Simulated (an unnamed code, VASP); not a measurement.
# V2CO2: VASP beside the unnamed code, part 2 of 2

Wanted: the spread between two codes on one cell, functional and k mesh. Of the first pair: The structure shown is the end of the unnamed-code relaxation below.

VASP 6.6.1 and the unnamed code.

So far: Set-up; the unnamed code: relaxation, PBEsol; VASP: single point, PBEsol, relaxed cell, pair 1.

**4. Side by side**

Known differences besides the potentials themselves: the unnamed code cuts the interaction across the vacuum, VASP repeats the sheet with a dipole correction (LDIPOL); the cutoff is 420 eV in the unnamed code and 520 eV in VASP; the unnamed code makes its cores anew for this functional, VASP keeps those of its PBE data sets. Total energies have different zeros and are not compared.

Forces (eV/Å; atoms numbered as in POSCAR):

```tsv
atom	unnamed code x, y, z	VASP x, y, z
C1	0.000, 0.000, 0.000	0.000, 0.000, 0.000
V2	0.000, 0.000, -0.003	0.000, 0.000, -0.018
V3	0.000, 0.000, 0.003	0.000, 0.000, 0.018
O4	0.000, 0.000, 0.002	0.000, 0.000, 0.061
O5	0.000, 0.000, -0.002	0.000, 0.000, -0.061
```

The forces differ by 22 meV/Å r.m.s., where the r.m.s. force is 0.001 eV/Å in the unnamed code and 0.023 eV/Å in VASP: the atoms lie near their places of rest in the unnamed code, so a percentage would say little (all taken over all components). Where the cell holds vacuum, a pressure given here is an average over it and none of the material.

**5. The unnamed code: relaxation, PBEsol**

The two programs are compared at the cell with which this relaxation starts, whose forces are those of its first step.

The structure compared here is the start of the unnamed-code relaxation; VASP solves that cell, so the two are compared at the walk's first step.

Contents of input.yaml:

```yaml
crystal:
  lattice:
    - [2.9, 0.0, 0.0]
    - [-1.45, 2.51147, 0.0]
    - [0.0, 0.0, 20.0]
  atoms:
    - { symbol: C, position: [0.0, 0.0, 0.5] }
    - { symbol: V, position: [0.333333, 0.666667, 0.56] }
    - { symbol: V, position: [0.666667, 0.333333, 0.44] }
    - { symbol: O, position: [0.666667, 0.333333, 0.61] }
    - { symbol: O, position: [0.333333, 0.666667, 0.39] }
  periodic: [true, true, false]
kpoints:
  mp_grid: { grid: [15, 15, 1] }
hamiltonian:
  xc: pbesol
scf:
  occupations: { method: gaussian, width: 0.1 }
output:
  forces: true
  stress: true
  eigenvalues: true
  write_density: true
  write_potential: true
  elf: true
  volumetric_format: npy
relax:
  adjacent_minimum: "off"
  f_tol: 0.005
  max_steps: 80
  cell: { stress_2d_tol: 0.02 }
```

Launch:

```
> dft run input.yaml --threads 8 --pin off --max-ram 14336MiB --backend cpu --events-out ev --progress --plain --runs-dir out
```

Numbers of over 12 decimals in the logs are rounded to 6 here.

Log:

```text
[...]
cell:  # Å, volume = 231.5896 Å³
    - [2.864082, 0.0, 0]
    - [-1.432041, 2.480368, 0]
    - [0, 0, 32.6]
  atoms:
    - { symbol: C, position: [0, 0, 0.306748] }
    - { symbol: V, position: [0.333333, 0.666667, 0.342892] }
    - { symbol: V, position: [0.666667, 0.333333, 0.270605] }
    - { symbol: O, position: [0.666667, 0.333333, 0.373919] }
    - { symbol: O, position: [0.333333, 0.666667, 0.239578] }
[key lines of the parts left out:]
SCF converged after 6 iterations
Free energy (F): -7141.509375 eV
Fermi energy:    -6.585226 eV
P = ½ c Tr σ = 0.0025 N/m
```

It took 16 s on 8 threads of Arm Neoverse V1, shared host.

**6. VASP: single point, PBEsol, start cell, pair 2**

The same cell, functional, mesh and smearing now go to VASP, with its own data sets.

Contents of INCAR:

```
SYSTEM = V2CO2
PREC = Accurate
ENCUT = 520
EDIFF = 1E-06
NELM = 120
ISMEAR = 0
SIGMA = 0.1
LREAL = .FALSE.
ALGO = Normal
GGA = PS
NBANDS = 27
LASPH = .TRUE.
LORBIT = 11
LWAVE = .FALSE.
LCHARG = .FALSE.
ISIF = 2
LDIPOL = .TRUE.
IDIPOL = 3
DIPOL = 0.5 0.5 0.307
LVHAR = .TRUE.
GGA_COMPAT = .FALSE.
NELMDL = -8
KPAR = 2
```

Contents of POSCAR:

```
V2CO2
1.0
    2.8999980000      0.0000000000      0.0000000000
   -1.4499990000      2.5114720000      0.0000000000
    0.0000000000      0.0000000000     32.6000000000
C V O
1 2 2
Direct
    0.0000000000      0.0000000000      0.3067484663
    0.3333333997      0.6666667994      0.3435582822
    0.6666666003      0.3333332006      0.2699386503
    0.6666666003      0.3333332006      0.3742331288
    0.3333333997      0.6666667994      0.2392638037
```

Contents of KPOINTS:

```
Automatic mesh
0
Gamma
15 15 1
0 0 0
```

Potentials, in the order of the species: C, V_sv and O (PBE family, release 64).

Launch:

```
> mpirun -np 2 vasp_std
```

Log:

```text
[banner, memory and clock lines left out]
running    2 mpi-ranks, on    1 nodes
[...]
[... a notice as in an earlier step ...]

 LDA part: xc-table for (Slater+PW92), standard interpolation
 POSCAR, INCAR and KPOINTS ok, starting setup
[...]
entering main loop
       N       E                     dE             d eps       ncg     rms          rms(c)
DAV:   1     0.442016466466E+03    0.44202E+03   -0.23804E+04  1970   0.129E+03
DAV:   2    -0.713660108752E+01   -0.44915E+03   -0.44052E+03  1700   0.389E+02
DAV:   3    -0.597889758571E+02   -0.52652E+02   -0.51854E+02  1739   0.124E+02
DAV:   4    -0.615692799460E+02   -0.17803E+01   -0.17744E+01  1771   0.230E+01
[...]
DAV:  26    -0.469131398160E+02   -0.51811E-05   -0.10991E-06   814   0.927E-03    0.239E-03
DAV:  27    -0.469131437283E+02   -0.39124E-05   -0.35145E-07   815   0.305E-03    0.145E-03
DAV:  28    -0.469131446397E+02   -0.91137E-06   -0.16636E-07   765   0.328E-03
   1 F= -.46913145E+02 E0= -.46909371E+02  d E =-.754685E-02
```

Parts of OUTCAR (step 6):

```text
  Total       -2.3922806     -2.3922807     -1.7082145      0.0000000      0.0000000      0.0000000
  in kB      -16.1428073    -16.1428081    -11.5268156      0.0000000      0.0000000      0.0000000
  external PRESSURE =     -14.6041436 kB  Pullay stress =       0.0000000 kB

 POSITION                                       TOTAL-FORCE (eV/Angst)
 -----------------------------------------------------------------------------------
      0.00000      0.00000     10.00000         0.000000      0.000000     -0.000000
      0.00000      1.67432     11.20000         0.000000     -0.000000     -0.395199
      1.45000      0.83716      8.80000        -0.000000      0.000000      0.395199
      1.45000      0.83716     12.20000        -0.000000      0.000000     -0.158616
      0.00000      1.67432      7.80000         0.000000     -0.000000      0.158616
 -----------------------------------------------------------------------------------
    total drift:                                0.000000     -0.000000     -0.000014

  FREE ENERGIE OF THE ION-ELECTRON SYSTEM (eV)
  ---------------------------------------------------
  free  energy   TOTEN  =       -46.9131446397 eV

  energy  without entropy=      -46.9055977919  energy(sigma->0) =      -46.90937122

[... 1 part as in an earlier step ...]

[... 2 further parts left out ...]
[key lines of the parts left out:]
E-fermi :  -3.6550
```

The run ends at a pressure of -1.46 GPa, with forces up to 0.40 eV/Å.

**7. Side by side**

What differs besides the data sets and the points named for the pairs above, as far as they apply: the unnamed code takes its cutoff from its data sets, VASP runs at 520 eV. Total energies have different zeros and are not compared.

Forces (eV/Å; atoms numbered as in POSCAR):

```tsv
atom	unnamed code x, y, z	VASP x, y, z
C1	0.000, 0.000, 0.000	0.000, 0.000, 0.000
V2	0.000, 0.000, -0.381	0.000, 0.000, -0.395
V3	0.000, 0.000, 0.381	0.000, 0.000, 0.395
O4	0.000, 0.000, -0.213	0.000, 0.000, -0.159
O5	0.000, 0.000, 0.213	0.000, 0.000, 0.159
```

The forces differ by 20 meV/Å r.m.s., which is 13.1 % of the r.m.s. force of 0.155 eV/Å (both taken over all components). Where the cell holds vacuum, a pressure given here is an average over it and none of the material.

**8. The unnamed code: relaxation, PBEsol**

This run makes the geometry at which the two programs are then compared.

The structure compared here is the end of the unnamed-code relaxation.

This is the run of step 5 again, met here at its other cell.

**9. VASP: single point, PBEsol, relaxed cell, pair 3**

The same cell, functional, mesh and smearing now go to VASP, with its own data sets.

INCAR is that of step 6.

Contents of POSCAR:

```
V2CO2
1.0
    2.8640817438      0.0000000000      0.0000000000
   -1.4320408719      2.4803675487      0.0000000000
    0.0000000000      0.0000000000     32.6000000000
C V O
1 2 2
Direct
    0.0000000000      0.0000000000      0.3067484663
    0.3333333333      0.6666666667      0.3428919003
    0.6666666667      0.3333333333      0.2706050322
    0.6666666667      0.3333333333      0.3739189657
    0.3333333333      0.6666666667      0.2395779669
```

KPOINTS is that of step 6.

Launch:

```
> mpirun -np 2 vasp_std
```

Log:

```text
[... set-up lines as in an earlier step ...]
 entering main loop
       N       E                     dE             d eps       ncg     rms          rms(c)
[... 28 cycles as in an earlier step ...]
   1 F= -.46948681E+02 E0= -.46945218E+02  d E =-.692587E-02
```

OUTCAR, selected parts (step 9):

```text
[... 6 parts as in an earlier step ...]

[... 1 further part left out ...]
[key lines of the parts left out:]
E-fermi :  -3.6512
```

The run ends at a pressure of 0.17 GPa, with forces up to 0.061 eV/Å.

**10. Side by side**

Forces (eV/Å; atoms numbered as in POSCAR):

(Unchanged from step 4.)

The forces differ by 22 meV/Å r.m.s., where the r.m.s. force is 0.001 eV/Å in the unnamed code and 0.023 eV/Å in VASP: the atoms lie near their places of rest in the unnamed code, so a percentage would say little (all taken over all components). Where the cell holds vacuum, a pressure given here is an average over it and none of the material.

**11. Outcome**

```
r.m.s. force difference (single point, PBEsol, relaxed cell, pair 1) : 22 meV/Å
r.m.s. force difference (single point, PBEsol, start cell, pair 2)   : 20 meV/Å
r.m.s. force difference (single point, PBEsol, relaxed cell, pair 3) : 22 meV/Å
```

In words: The r.m.s. force difference is 22 meV/Å (single point, PBEsol, relaxed cell, pair 1), beyond the 12 meV/Å picked in this series as the mark of a large difference. What causes the difference of the single point, PBEsol, relaxed cell, pair 1 pair stays open here. What causes the difference of the single point, PBEsol, start cell, pair 2 pair stays open here. What causes the difference of the single point, PBEsol, relaxed cell, pair 3 pair stays open here. Pairs 1 and 3 hold one cell, so they aren't independent. Such differences can come from data sets, numerical settings and the points named under the comparisons, not from the functional's error against experiment.

[Lines on the potential files, build, host, timing and source positions are cut from VASP's logs without a mark.]

[Logs are printed without paths, hosts, clocks, repeated set-up lines and the standing remarks that a program may print on its own settings, such as how far it seeks lower states.]

[Hosts, paths, dates, database ids (printed as entryN), source tags and the programs' standing remarks are cut or masked in the printed files.]

[VASP runs that did not converge can be left out without a line of their own.]
